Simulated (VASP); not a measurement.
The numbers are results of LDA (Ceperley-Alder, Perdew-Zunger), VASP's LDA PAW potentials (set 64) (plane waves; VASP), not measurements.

Input for VASP

POSCAR:
```
Rh
1.0
  0.0000000000   1.8765507629   1.8765507629
  1.8765507629   0.0000000000   1.8765507629
  1.8765507629   1.8765507629   0.0000000000
Rh
1
Cart
  1.8765507629   1.8765507629   3.7531015258
```

File KPOINTS:
```
Automatic mesh
0
G
  15 15 15
0 0 0
```

INCAR:
```
ALGO=Normal
EDIFF=1E-6
EDIFFG=-0.01
ENCUT=400
IBRION=2
ISIF=3
ISMEAR=1
LASPH=.TRUE.
LCHARG=.FALSE.
LMAXMIX=4
LREAL=.FALSE.
LWAVE=.FALSE.
NELM=100
NSW=60
PREC=Accurate
SIGMA=0.1
SYSTEM=Rh
```

POTCAR, in this order: Rh_pv (LDA.64 set). Program: vasp_std.

Output

**OSZICAR**
```
       N       E                     dE             d eps       ncg     rms          rms(c)
DAV:   1     0.941884776141E+02    0.94188E+02   -0.81294E+03  2656   0.122E+03
DAV:   2    -0.800046834962E+01   -0.10219E+03   -0.97983E+02  2721   0.345E+02
DAV:   3    -0.924535661876E+01   -0.12449E+01   -0.12383E+01  3054   0.434E+01
DAV:   4    -0.925252803423E+01   -0.71714E-02   -0.71709E-02  2898   0.340E+00
DAV:   5    -0.925263081628E+01   -0.10278E-03   -0.10278E-03  3011   0.381E-01    0.117E+01
DAV:   6    -0.871293713037E+01    0.53969E+00   -0.12123E+00  2754   0.164E+01    0.403E+00
DAV:   7    -0.868842978030E+01    0.24507E-01   -0.24427E-02  3009   0.193E+00    0.186E+00
DAV:   8    -0.868280542343E+01    0.56244E-02   -0.46143E-03  2823   0.113E+00    0.199E-01
DAV:   9    -0.868267228557E+01    0.13314E-03   -0.11437E-04  3099   0.173E-01    0.511E-02
DAV:  10    -0.868267796667E+01   -0.56811E-05   -0.29877E-06  2832   0.257E-02    0.364E-03
DAV:  11    -0.868267798253E+01   -0.15859E-07   -0.19746E-07  1557   0.662E-03
   1 F= -.86826780E+01 E0= -.86826269E+01  d E =-.868268E+01
       N       E                     dE             d eps       ncg     rms          rms(c)
DAV:   1    -0.868732449773E+01   -0.46465E-02   -0.72744E-02  2751   0.451E+00    0.516E-01
DAV:   2    -0.868261353436E+01    0.47110E-02   -0.11349E-02  2736   0.163E+00    0.864E-02
DAV:   3    -0.868255292319E+01    0.60611E-04   -0.17060E-04  2901   0.184E-01    0.488E-02
DAV:   4    -0.868255704612E+01   -0.41229E-05   -0.34004E-05  2802   0.730E-02    0.321E-03
DAV:   5    -0.868255684456E+01    0.20155E-06   -0.61447E-07  1878   0.126E-02
   2 F= -.86825568E+01 E0= -.86825068E+01  d E =0.121138E-03
       N       E                     dE             d eps       ncg     rms          rms(c)
DAV:   1    -0.868557028481E+01   -0.30132E-02   -0.44063E-02  2754   0.352E+00    0.394E-01
DAV:   2    -0.868272237532E+01    0.28479E-02   -0.68862E-03  2724   0.127E+00    0.696E-02
DAV:   3    -0.868268681006E+01    0.35565E-04   -0.10159E-04  2892   0.142E-01    0.384E-02
DAV:   4    -0.868268917550E+01   -0.23654E-05   -0.20387E-05  2781   0.566E-02    0.245E-03
DAV:   5    -0.868268908165E+01    0.93856E-07   -0.41293E-07  1782   0.104E-02
   3 F= -.86826891E+01 E0= -.86826382E+01  d E =-.110991E-04
```

### OUTCAR
```
------------------------ aborting loop because EDIFF is reached ----------------------------------------
  FORCE on cell =-STRESS in cart. coord.  units (eV):
  Direction    XX          YY          ZZ          XY          YZ          ZX
  --------------------------------------------------------------------------------------
  Total        0.0010716      0.0010716      0.0010716      0.0000000      0.0000000      0.0000000
  in kB        0.1300260      0.1300260      0.1300260      0.0000000      0.0000000      0.0000000
  external PRESSURE =       0.1300260 kB  Pullay stress =       0.0000000 kB
  volume of cell :       13.20
      direct lattice vectors                 reciprocal lattice vectors
     0.000000000  1.875990799  1.875990799    -0.266525828  0.266525828  0.266525828
     1.875990799 -0.000000000  1.875990799     0.266525828 -0.266525828  0.266525828
     1.875990799  1.875990799 -0.000000000     0.266525828  0.266525828 -0.266525828
 POSITION                                       TOTAL-FORCE (eV/Angst)
 -----------------------------------------------------------------------------------
      0.00000      0.00000      0.00000         0.000000      0.000000      0.000000
 -----------------------------------------------------------------------------------
    total drift:                                0.000000     -0.000000      0.000000
  FREE ENERGIE OF THE ION-ELECTRON SYSTEM (eV)
  ---------------------------------------------------
  free  energy   TOTEN  =        -8.6826890816 eV

  energy  without entropy=       -8.6825363152  energy(sigma->0) =       -8.68263816

 reached required accuracy - stopping structural energy minimisation
```
(Selected blocks of OUTCAR.)

CONTCAR:
```
Rh
   1.00000000000000
     0.0000000000000000    1.8759907986240090    1.8759907986240090
     1.8759907986240090   -0.0000000000000000    1.8759907986240090
     1.8759907986240090    1.8759907986240090   -0.0000000000000000
  Rh
     1
Direct
     0.0000000000000000    0.0000000000000000    0.0000000000000000
```

The compound is Rh in the fcc structure. This run relaxes it. Symmetry was kept, so distortions that lower it aren't found. The start is the result of an earlier pass.
